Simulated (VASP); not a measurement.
Computed with PBEsol GGA, VASP's PBE PAW potentials (set 64) (plane waves; VASP).

Input for VASP

**POSCAR**
```
AgCl
1.0
  0.0000000000   2.5423768558   2.5423768558
  2.5423768558   0.0000000000   2.5423768558
  2.5423768558   2.5423768558   0.0000000000
Ag Cl
1 1
Cart
  0.0000000000   0.0000000000   0.0000000000
  2.5423768558   2.5423768558   2.5423768558
```

File KPOINTS:
```
Regular mesh
0
G
9 9 9
```

**INCAR**
```
SYSTEM = AgCl
PREC = Accurate
ENCUT = 500
EDIFF = 1E-6
NELM = 100
ALGO = Normal
LREAL = .FALSE.
LASPH = .TRUE.
ISMEAR = 0
SIGMA = 0.05
GGA = PS
LMAXMIX = 4
LWAVE = .FALSE.
LCHARG = .FALSE.
IBRION = 2
ISIF = 3
NSW = 40
EDIFFG = -0.02
PSTRESS = 300
```

POTCAR, in this order: Ag Cl (PBE.64 set). Program: vasp_std.

Energy and stress use the plane-wave basis of the starting cell.

Problem. Estimate the energy per atom (σ→0), volume per atom.

Solution. 
```json
{
 "energy per atom (σ→0)": "-2.695 eV/atom",
 "volume_per_atom": "15.50 Å³/atom"
}
```

### OSZICAR
```
...
DAV:   9    -0.539849404629E+01    0.42696E-07   -0.94769E-07   475   0.107E-02
   3 F= 0.41486332E+00 E0= 0.41486332E+00  d E =-.607587E-01
       N       E                     dE             d eps       ncg     rms          rms(c)
DAV:   1    -0.539113174709E+01    0.73623E-02   -0.53428E-03   910   0.844E-01    0.125E-01
DAV:   2    -0.539085881426E+01    0.27293E-03   -0.71780E-04   910   0.360E-01    0.541E-02
DAV:   3    -0.539083837826E+01    0.20436E-04   -0.48986E-05   950   0.589E-02    0.322E-02
DAV:   4    -0.539083791434E+01    0.46393E-06   -0.39829E-06   980   0.164E-02
   4 F= 0.41482364E+00 E0= 0.41482364E+00  d E =-.607984E-01
```

The compound is AgCl in the rock salt structure. This run relaxes it under an external pressure of 30 GPa, where real AgCl has already transformed to other structures, so the rock salt cell is hypothetical here. F and E0 on the log's summary lines include the pressure–volume term; the energy per atom leaves it out. Symmetry was kept, so distortions that lower it aren't found.
